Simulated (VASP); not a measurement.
# Si (P4_122) in VASP: a series of runs

Si is run at these levels: PBE; tasks: single point.

All numbers are computed with VASP 6.6.1; they aren't measurements. Logs are shortened: lines on timing, memory, paths and dates and some standing lists are left out, and cuts for length are marked.

## 1. The cell of the first run

The structure is tetragonal, space group P4_122 (No. 91). The conventional cell has a = 4.355 Å, b = 4.355 Å, c = 3.362 Å, α = 90.00°, β = 90.00°, γ = 90.00°. Si (site symmetry 2) has 4 Si at 2.19 to 2.25 Å within 2.9 Å.

## 2. Single point, PBE

INCAR

```
SYSTEM = Si
PREC     = Accurate       ! precision mode
ENCUT    = 520            ! plane-wave cutoff, eV
EDIFF    = 1E-6           ! SCF threshold, eV
ISMEAR   = 0              ! smearing method
SIGMA    = 0.1            ! smearing width, eV
LREAL    = .False.        ! projectors in reciprocal space
LASPH    = .True.         ! aspherical terms in the spheres
NELM     = 80             ! most SCF steps
ALGO     = Normal         ! electronic algorithm
ISIF     = 2              ! what is computed and relaxed
LWAVE    = .False.        ! write WAVECAR
LCHARG   = .False.        ! write CHGCAR
GGA      = PE             ! functional
NBANDS   = 16             ! bands
```

KPOINTS

```
Automatic mesh
0
Gamma
  4 4 6
  0 0 0
```

POSCAR

```
Si
1.0
    4.3551444200      0.0000000000      0.0000000000
    0.0000000000      4.3551444200      0.0000000000
    0.0000000000      0.0000000000      3.3623336300
Si
4
Direct
    0.3384865200      0.0000000000      0.7500000000
    0.6615134800      0.0000000000      0.2500000000
    0.0000000000      0.3384865200      0.0000000000
    0.0000000000      0.6615134800      0.5000000000
```

Potentials or basis: VASP PAW PBE potentials, release 64 (Si).

Launch:

```
> cat potpaw_PBE.64/Si/POTCAR > POTCAR
> mpirun -np 1 vasp_std > vasp.out
```

OUTCAR:

```text
SYSTEM = Si
   PREC = Accurate
   ENCUT = 520
   EDIFF = 1E-6
   ISMEAR = 0
   LREAL = .False.
   LASPH = .True.
   NELM = 80
   ISIF = 2
   GGA = PE

 ion  position               nearest neighbor table
   1  0.338  0.000  0.750-   2 2.19   2 2.19   4 2.25   3 2.25
   2  0.662  0.000  0.250-   1 2.19   1 2.19   4 2.25   3 2.25
   3  0.000  0.338  0.000-   4 2.19   4 2.19   1 2.25   2 2.25
   4  0.000  0.662  0.500-   3 2.19   3 2.19   1 2.25   2 2.25

  LATTYP: Found a simple tetragonal cell.
 ALAT       =     4.3551444200
 C/A-ratio  =     0.7720372290

  Lattice vectors:

 A1 = (   4.3551444200,   0.0000000000,   0.0000000000)
 A2 = (   0.0000000000,   4.3551444200,   0.0000000000)
 A3 = (   0.0000000000,   0.0000000000,   3.3623336300)

Analysis of symmetry for initial positions (statically):
=====================================================================
 Subroutine PRICEL returns:
 Original cell was already a primitive cell.

 Routine SETGRP: Setting up the symmetry group for a
 simple tetragonal supercell.

 Subroutine GETGRP returns: Found  8 space group operations
 (whereof  2 operations were pure point group operations)
 out of a pool of 16 trial point group operations.

The static configuration has the point symmetry C_2 .
 The point group associated with its full space group is D_4 .

Analysis of symmetry for dynamics (positions and initial velocities):
=====================================================================
 Subroutine PRICEL returns:
 Original cell was already a primitive cell.

 Routine SETGRP: Setting up the symmetry group for a
 simple tetragonal supercell.

 Subroutine GETGRP returns: Found  8 space group operations
 (whereof  2 operations were pure point group operations)
 out of a pool of 16 trial point group operations.

The dynamic configuration has the point symmetry C_2 .
 The point group associated with its full space group is D_4 .

 Subroutine INISYM returns: Found  8 space group operations
 (whereof  2 operations are pure point group operations),
 and found     1 'primitive' translations

----------------------------------------------------------------------------------------

                                     Primitive cell

  volume of cell :      63.7743

  direct lattice vectors                    reciprocal lattice vectors
     4.355144420  0.000000000  0.000000000     0.229613511  0.000000000  0.000000000
     0.000000000  4.355144420  0.000000000     0.000000000  0.229613511  0.000000000
     0.000000000  0.000000000  3.362333630     0.000000000  0.000000000  0.297412485

  length of vectors
     4.355144420  4.355144420  3.362333630     0.229613511  0.229613511  0.297412485

  position of ions in fractional coordinates (direct lattice)
     0.338486520  0.000000000  0.750000000
     0.661513480  0.000000000  0.250000000
     0.000000000  0.338486520  0.000000000
     0.000000000  0.661513480  0.500000000

  ion indices of the primitive-cell ions
   primitive index   ion index
                 1           1
                 2           2
                 3           3
                 4           4

----------------------------------------------------------------------------------------

 KPOINTS: Automatic mesh

Automatic generation of k-mesh.
 Grid dimensions read from file:
 generate k-points for:    4    4    6

 Generating k-lattice:

  Cartesian coordinates                     Fractional coordinates (reciprocal lattice)
     0.057403378  0.000000000  0.000000000     0.250000000  0.000000000  0.000000000
     0.000000000  0.057403378  0.000000000     0.000000000  0.250000000  0.000000000
     0.000000000  0.000000000  0.049568747     0.000000000  0.000000000  0.166666667

  Length of vectors
     0.057403378  0.057403378  0.049568747

  Shift w.r.t. Gamma in fractional coordinates (k-lattice)
     0.000000000  0.000000000  0.000000000

 Subroutine IBZKPT returns following result:
 ===========================================

 Found     24 irreducible k-points:

 Following reciprocal coordinates:
            Coordinates               Weight
  0.000000  0.000000  0.000000      1.000000
  0.250000  0.000000  0.000000      4.000000
  0.500000  0.000000  0.000000      2.000000
  0.250000  0.250000  0.000000      4.000000
  0.500000  0.250000  0.000000      4.000000
  0.500000  0.500000  0.000000      1.000000
[... 16 lines left out ...]
  0.500000  0.250000  0.500000      4.000000
  0.500000  0.500000  0.500000      1.000000
   k-points           NKPTS =     24   k-points in BZ     NKDIM =     24   number of bands    NBANDS=     16
   number of dos      NEDOS =    301   number of ions     NIONS =      4
   total plane-waves  NPLWV =  28672
   dimension x,y,z NGX =    32 NGY =   32 NGZ =   28
   dimension x,y,z NGXF=    64 NGYF=   64 NGZF=   56
   ions per type =               4
   NGX,Y,Z   is equivalent  to a cutoff of  12.22, 12.22, 13.84 a.u.
   NGXF,Y,Z  is equivalent  to a cutoff of  24.43, 24.43, 27.69 a.u.
 SYSTEM =  Si
   PREC   = accura    normal or accurate (medium, high low for compatibility)
   ISTART =      0    job   : 0-new  1-cont  2-samecut
   ICHARG =      2    charge: 1-file 2-atom 10-const
   ISPIN  =      1    spin polarized calculation?
   LNONCOLLINEAR =      F non collinear calculations
   LSORBIT =      F    spin-orbit coupling
   LASPH  =      T    aspherical Exc in radial PAW
   ENCUT  =  520.0 eV  38.22 Ry    6.18 a.u.   8.10  8.10  6.25*2*pi/ulx,y,z
   NELM   =     80;   NELMIN=  2; NELMDL= -5     # of ELM steps
   EDIFF  = 0.1E-05   stopping-criterion for ELM
   LREAL  =      F    real-space projection
   EDIFFG = 0.1E-04   stopping-criterion for IOM
   NSW    =      0    number of steps for IOM
   IBRION =     -1    ionic relax: 0-MD 1-quasi-New 2-CG
   NFREE  =      0    steps in history (QN), initial steepest desc. (CG)
   ISIF   =      2    stress and relaxation
   ISYM   =      2    0-nonsym 1-usesym 2-fastsym
   POTIM  = 0.5000    time-step for ionic-motion
   TEBEG  =    0.0;   TEEND  =   0.0 temperature during run
   PSTRESS=    0.0 pullay stress
   NELECT =      16.0000    total number of electrons
   NUPDOWN=      -1.0000    fix difference up-down
   EMIN   =  10.00;   EMAX   =-10.00  energy-range for DOS
   EFERMI =   0.00;   METHOD = LEGACY
   ISMEAR =     0;   SIGMA  =   0.10  broadening in eV -4-tet -1-fermi 0-gaus
   EFERMI_NEDOS =   21; number of points for ismear=-14 and -15
   IALGO  =     38    algorithm
   IMIX   =      4    mixing-type and parameters
     AMIX     =   0.40;   BMIX     =  1.00
     AMIX_MAG =   1.60;   BMIX_MAG =  1.00
  volume/ion in A,a.u.               =      15.94       107.59
  Fermi-wavevector in a.u.,A,eV,Ry     =   1.032522  1.951185 14.505207  1.066103
  Thomas-Fermi vector in A             =   2.166724
   LORBIT       =      0    0 simple, 1 ext, 2 COOP (PROOUT), +10 PAW based schemes
   GGA     = PE    functional components
   LHFCALC =     F    Hartree Fock is set to
   AEXX    =    0.0000 exact exchange contribution
   IVDW    =     0    specifies the selected vdW correction
   LEPSILON=     F    determine dielectric tensor
   LRPA    =     F    only Hartree local field effects (RPA)
 non-spin polarized calculation
 Gauss-broadening in eV      SIGMA  =   0.10
  energy-cutoff  :      520.00
  volume of cell :       63.77
 maximum number of plane-waves:      1740
   NGX = 17   NGY = 17   NGZ = 13

 number of electron      16.0000000 magnetization

 Free energy of the ion-electron system (eV)
  ---------------------------------------------------
  ext. energy  EPLUGINS =         0.00000000
  ---------------------------------------------------
  free energy    TOTEN  =       -19.25763982 eV

  energy without entropy =      -19.25251454  energy(sigma->0) =      -19.25507718

 E-fermi :   8.3832     XC(G=0): -10.3869

 val. band max:        8.3570409809   @ k =   0.0000   0.0000   0.3333
 cond. band min:       8.3879458148   @ k =   0.5000   0.0000   0.3333
 fundamental gap:      0.0309048339
 Fermi energy:         8.3832349662

 k-point     1 :       0.0000    0.0000    0.0000
  band No.  band energies     occupation
      1      -5.5035      2.00000
      2       0.0514      2.00000
      3       2.0032      2.00000
      4       2.0032      2.00000
      5       4.0335      2.00000
      6       6.8283      2.00000
[... 8 lines left out ...]
     15      15.2909      0.00000
     16      15.5054      0.00000

 k-point     2 :       0.2500    0.0000    0.0000
  band No.  band energies     occupation
      1      -5.0922      2.00000
      2      -1.5334      2.00000
      3       2.3612      2.00000
      4       2.3705      2.00000
      5       5.4016      2.00000
      6       6.1704      2.00000
[... 8 lines left out ...]
     15      15.2243      0.00000
     16      15.4219      0.00000

 k-point     3 :       0.5000    0.0000    0.0000
  band No.  band energies     occupation
      1      -4.2857      2.00000
      2      -3.0465      2.00000
      3       2.6474      2.00000
      4       3.0007      2.00000
      5       4.7905      2.00000
      6       5.9281      2.00000
[... 8 lines left out ...]
     15      15.5192      0.00000
     16      16.3838      0.00000

 k-point     4 :       0.2500    0.2500    0.0000
  band No.  band energies     occupation
      1      -4.6765      2.00000
      2      -1.7596      2.00000
      3       0.0798      2.00000
      4       4.0760      2.00000
      5       5.1142      2.00000
      6       6.4943      2.00000
[... 8 lines left out ...]
     15      16.0814      0.00000
     16      16.5386      0.00000
[... 324 lines left out ...]
 k-point    22 :       0.2500    0.2500    0.5000
  band No.  band energies     occupation
      1      -1.7158      2.00000
      2      -1.7158      2.00000
      3       1.3452      2.00000
      4       1.3452      2.00000
      5       3.2338      2.00000
      6       3.2338      2.00000
[... 8 lines left out ...]
     15      15.6336      0.00000
     16      15.6336      0.00000

 k-point    23 :       0.5000    0.2500    0.5000
  band No.  band energies     occupation
      1      -1.0581      2.00000
      2      -1.0581      2.00000
      3       0.4439      2.00000
      4       0.4439      2.00000
      5       2.9722      2.00000
      6       2.9722      2.00000
[... 8 lines left out ...]
     15      16.2840      0.00000
     16      16.2840      0.00000

 k-point    24 :       0.5000    0.5000    0.5000
  band No.  band energies     occupation
      1      -0.3049      2.00000
      2      -0.3049      2.00000
      3       0.4012      2.00000
      4       0.4012      2.00000
      5       1.6819      2.00000
      6       1.6819      2.00000
[... 8 lines left out ...]
     15      16.2343      0.00000
     16      16.2343      0.00000

------------------------ aborting loop because EDIFF is reached ----------------------------------------

  FORCE on cell =-STRESS in cart. coord.  units (eV):
  Direction    XX          YY          ZZ          XY          YZ          ZX
  --------------------------------------------------------------------------------------
  -------------------------------------------------------------------------------------
  Total        9.4208051      9.4208051     16.8462836      0.0000000      0.0000000      0.0000000
  in kB      236.6751563    236.6751563    423.2225143      0.0000000      0.0000000      0.0000000
  external PRESSURE =     298.8576090 kB  Pullay stress =       0.0000000 kB

 VOLUME and BASIS-vectors are now :
 -----------------------------------------------------------------------------
  energy-cutoff  :      520.00
  volume of cell :       63.77
      direct lattice vectors                 reciprocal lattice vectors
     4.355144420  0.000000000  0.000000000     0.229613511  0.000000000  0.000000000
     0.000000000  4.355144420  0.000000000     0.000000000  0.229613511  0.000000000
     0.000000000  0.000000000  3.362333630     0.000000000  0.000000000  0.297412485

 POSITION                                       TOTAL-FORCE (eV/Angst)
 -----------------------------------------------------------------------------------
      1.47416      0.00000      2.52175        -0.059454      0.000000     -0.000000
      2.88099      0.00000      0.84058         0.059454      0.000000     -0.000000
      0.00000      1.47416      0.00000         0.000000     -0.059454     -0.000000
      0.00000      2.88099      1.68117         0.000000      0.059454      0.000000
 -----------------------------------------------------------------------------------
    total drift:                                0.000000     -0.000000      0.000000

  FREE ENERGIE OF THE ION-ELECTRON SYSTEM (eV)
  ---------------------------------------------------
  free  energy   TOTEN  =       -19.2576398234 eV

  energy  without entropy=      -19.2525145401  energy(sigma->0) =      -19.25507718
```

Run time: 12 s. Hardware: 1 thread of Intel Xeon 6975P-C, shared host; peak memory 0.17 GiB.

What came out:

| Item | Value |
| --- | --- |
| Free energy | -19.2576 eV |
| Pressure | 29.9 GPa |
| Largest force | 0.059 eV/Å |
| Band gap on the k mesh | zero (band 8 reaches 8.87 eV, above the bottom of band 9 at 7.70 eV) |

Forces on the atoms (eV/Å):
```
Si  -0.059  0.000  0.000
Si   0.059  0.000  0.000
Si   0.000 -0.059  0.000
Si   0.000  0.059  0.000
```

Caveat: the k points lie up to 0.36 Å⁻¹ apart.

(Continued in part 2 of 2.)
